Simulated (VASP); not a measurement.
Calculation: PBEsol GGA, VASP's PBE PAW potentials (set 64) (plane waves; VASP).

VASP input:

### INCAR
```
LMAXMIX = 4   ! l cut-off of mixed one-centre charges
EDIFF = 1E-7   ! SCF stop (eV)
LCHARG = .False.
LASPH = .True.   ! aspherical one-centre terms
LORBIT = 11
LWAVE = .False.
LREAL = .False.
SIGMA = 0.05
ENCUT = 520
GGA = PS   ! PBEsol
NELM = 100   ! most electronic steps
SYSTEM = TiB2
PREC = Accurate
ICHARG = 11   ! fixed density
ALGO = Normal   ! blocked Davidson
ISMEAR = 0   ! Gaussian
```

**KPOINTS**
```
k-points along high-symmetry lines
10
Line-mode
Reciprocal
  0.000000   0.000000   0.000000 ! GAMMA
  0.500000   0.000000   0.000000 ! M

  0.500000   0.000000   0.000000 ! M
  0.333333   0.333333   0.000000 ! K

  0.333333   0.333333   0.000000 ! K
  0.000000   0.000000   0.000000 ! GAMMA

  0.000000   0.000000   0.000000 ! GAMMA
  0.000000   0.000000   0.500000 ! A

  0.000000   0.000000   0.500000 ! A
  0.500000   0.000000   0.500000 ! L

  0.500000   0.000000   0.500000 ! L
  0.333333   0.333333   0.500000 ! H

  0.333333   0.333333   0.500000 ! H
  0.000000   0.000000   0.500000 ! A

  0.500000   0.000000   0.500000 ! L
  0.500000   0.000000   0.000000 ! M

  0.333333   0.333333   0.500000 ! H
  0.333333   0.333333   0.000000 ! K
```

### POSCAR
```
TiB2
1
    3.0180070899     0.0000000000     0.0000000000
   -1.5090035449     2.6136706572    -0.0000000000
   -0.0000000000     0.0000000000     3.1864557815
Ti B
1 2
Direct
  0.0000000000   0.0000000000   0.0000000000
  0.3333330000   0.6666670000   0.5000000000
  0.6666670000   0.3333330000   0.5000000000
```

POTCAR, in this order: Ti_sv B (PBE.64 set). Program: vasp_std. Read from the step before: CHGCAR.

Output

### OSZICAR
```
       N       E                     dE             d eps       ncg     rms          rms(c)
DAV:   1     0.126877548966E+03    0.12688E+03   -0.96788E+03  2340   0.163E+03
DAV:   2    -0.156742462279E+02   -0.14255E+03   -0.13877E+03  2420   0.394E+02
DAV:   3    -0.245830210004E+02   -0.89088E+01   -0.86749E+01  3469   0.914E+01
DAV:   4    -0.248212718475E+02   -0.23825E+00   -0.23762E+00  2725   0.135E+01
DAV:   5    -0.248280021850E+02   -0.67303E-02   -0.67300E-02  3333   0.203E+00
DAV:   6    -0.248281033854E+02   -0.10120E-03   -0.10120E-03  2824   0.207E-01
DAV:   7    -0.248281057876E+02   -0.24022E-05   -0.24021E-05  3366   0.255E-02
DAV:   8    -0.248281058303E+02   -0.42672E-07   -0.41973E-07  2201   0.267E-03
   1 F= -.24828106E+02 E0= -.24827690E+02  d E =-.831544E-03
```

File OUTCAR:
```
 val. band max:       10.0549232442   @ k =   0.0000   0.0000   0.3889

 cond. band min:      10.1627467636   @ k =   0.4259   0.1481   0.0000



 k-point     1 :       0.0000    0.0000    0.0000
  band No.  band energies     occupation
      1     -46.4997      2.00000
      2     -22.9608      2.00000
      3     -22.6360      2.00000
      4     -22.6360      2.00000
      5      -3.4369      2.00000
      6       7.4337      2.00000
      7       7.4338      2.00000
      8       7.9289      2.00000
      9       7.9596      2.00000
     10      12.0957      0.00000
     11      12.0957      0.00000
     12      13.9743      0.00000
     13      13.9743      0.00000

 k-point     2 :       0.0556    0.0000    0.0000
  band No.  band energies     occupation
      1     -46.4979      2.00000
      2     -22.9586      2.00000
      3     -22.6496      2.00000
      4     -22.6391      2.00000
      5      -3.3765      2.00000
      6       7.2609      2.00000
      7       7.4255      2.00000
      8       7.8732      2.00000
      9       7.9892      2.00000
     10      12.0774      0.00000
     11      12.2075      0.00000
     12      13.6839      0.00000
     13      13.7228      0.00000

 k-point     3 :       0.1111    0.0000    0.0000
  band No.  band energies     occupation
      1     -46.4928      2.00000
      2     -22.9521      2.00000
      3     -22.6884      2.00000
      4     -22.6479      2.00000
      5      -3.1969      2.00000
      6       6.7781      2.00000
      7       7.3972      2.00000
      8       7.7285      2.00000
      9       8.0725      2.00000
     10      12.0250      0.00000
     11      12.5117      0.00000
     12      13.1355      0.00000
     13      13.2934      0.00000

 k-point     4 :       0.1667    0.0000    0.0000
  band No.  band energies     occupation
      1     -46.4849      2.00000
      2     -22.9423      2.00000
      3     -22.7473      2.00000
      4     -22.6613      2.00000
...
```

The density is held fixed in this step, so its total energy and stress have no physical meaning. TiB2 is a metal: the printed band edges are only the nearest sampled levels below and above the Fermi level, and the space between them is no band gap.

The structure comes from a measured TiB2 entry (P6/mmm) of the Crystallography Open Database, whose conditions weren't checked. It was relaxed first.
